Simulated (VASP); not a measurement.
VASP runs on PbF₂ (fluorite) share one base input (PBE GGA, plane waves, VASP's PBE PAW potentials (set 64)) and change the settings named in each case.

**KPOINTS**
```
Automatic mesh
0
Gamma
6 6 6
0 0 0
```

**POSCAR**
```
PbF2
1
    0.0000000000     2.9700000000     2.9700000000
    2.9700000000     0.0000000000     2.9700000000
    2.9700000000     2.9700000000     0.0000000000
Pb F
1 2
Direct
  0.0000000000   0.0000000000   0.0000000000
  0.2500000000   0.2500000000   0.2500000000
  0.7500000000   0.7500000000   0.7500000000
```

### INCAR
```
SYSTEM = PbF2
PREC = Accurate
ENCUT = 520
EDIFF = 1E-6
NELM = 100
ALGO = Normal
LREAL = .FALSE.
LASPH = .TRUE.
ISMEAR = 0
SIGMA = 0.05
GGA = PE
LMAXMIX = 4
LWAVE = .FALSE.
LCHARG = .FALSE.
ISIF = 2
```

POTCAR, in this order: Pb_d F (PBE.64 set). Program: vasp_std.

| change | E(σ→0) (eV/atom) | −TS (eV) |
|---|---|---|
| base run | -4.7797 | 0.0000 |
| ISMEAR = 1, SIGMA = 0.2 | -4.7789 | 0.0086 |
| ISMEAR = 2, SIGMA = 0.01 | -4.7797 | 0.0000 |
| SIGMA = 0.3 | -4.7797 | 0.0000 |
| ISMEAR = -1, SIGMA = 0.1 | -4.7797 | 0.0000 |
| SIGMA = 0.01 | -4.7797 | 0.0000 |
| ISMEAR = 1, SIGMA = 0.5 | [?] | [?] |
| ISMEAR = -5, SIGMA removed | -4.7797 | 0.0000 |
| ISMEAR = -4, SIGMA removed | -4.7797 | 0.0000 |

Question: Fill in the missing entries.

Answer: 
- ISMEAR = 1, SIGMA = 0.5, E(σ→0) (eV/atom): -4.7760
- ISMEAR = 1, SIGMA = 0.5, −TS (eV): 0.0254

Unless said otherwise, spin-orbit coupling is left out, though it shifts the bands of the heavy elements here.

Left out are runs that ran out of time, are held back, or changed the cell or the kind of run, fixed moments of cells without a moment, rows past the twelfth, gaps on odd meshes, pressures of charged cells and columns that move by less than the noise.

The compound is PbF2 in the fluorite structure, the β form. The cell was not relaxed at this level. It is a wide-gap insulator, so its −TS should vanish: the nonzero values and shifted energies at ISMEAR = 1 are artefacts of Methfessel–Paxton smearing, which is meant for metals.
